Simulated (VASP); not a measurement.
A 71-atom supercell of AlN (wurtzite) holds N vacancy in charge state -1. Two spin states are compared: 0 μB, run without spin polarisation, and 2 μB, with the total moment held. Each has its own PBE geometry, on which HSE06 gives the energy without further relaxation. Method: HSE06 screened hybrid, VASP's PBE PAW potentials (set 64) (plane waves; VASP). Run with PREC = Normal, LREAL = Auto, ISYM = 0, NELECT = 284.0, EDIFF = 1E-5, 400 eV cut-off, 1×1×1 Γ-centred mesh, Gaussian smearing of 0.050 eV, potentials Al N.

The cell is charged, with a uniform compensating background. The supercell is sampled at Γ alone, which is coarse: total energies, pressure and levels can be off, energies of defects by several tenths of an eV.

Q: Which spin state lies lower, and by how much?

A: The state with 0 μB lies lower, by 0.10 eV in this cell at Γ. So small a difference could change with a larger cell or a denser mesh.

The cell is a supercell with a defect, built from AlN (wurtzite). The cell's shape comes from a PBE relaxation.
